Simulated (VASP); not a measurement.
Consider the following.

```
VN
1.0
    0.00000     2.06246     2.06246
    2.06246     0.00000     2.06246
    2.06246     2.06246     0.00000
V N
1 1
Direct
  0.00000   0.00000   0.00000
  0.50000   0.50000   0.50000
```

The numbers are results of r2SCAN meta-GGA, VASP's PBE PAW potentials (set 64) (plane waves; VASP), not measurements. Settings: 520 eV cut-off, 14×14×14 Γ-centred mesh, first-order Methfessel-Paxton smearing of 0.10 eV, potentials V_sv N.

Task: The ions, cell shape and volume are relaxed. Give the cell that the relaxation ends in.

Result: 
```
VN
1.0
    0.00000     2.05305     2.05305
    2.05305     0.00000     2.05305
    2.05305     2.05305     0.00000
V N
1 1
Cartesian
  0.00000   0.00000   0.00000
  2.05305   2.05305   2.05305
```
Space group Fm-3m (225), at a tolerance of 0.03 Å.

Task: How do energy and volume change from the first to the last step?

Result: The energy (σ→0) changes by -1.7 meV/atom and the volume by -1.4 %, in 3 ionic steps.

The structure comes from a computed database's VN entry (Fm-3m); how it stands against other phases isn't given here. This run relaxes it. Symmetry was kept, so distortions that lower it aren't found. The run is not spin-polarised, so no magnetic state was tried. VASP warned that the highest band is occupied, so more bands are needed.
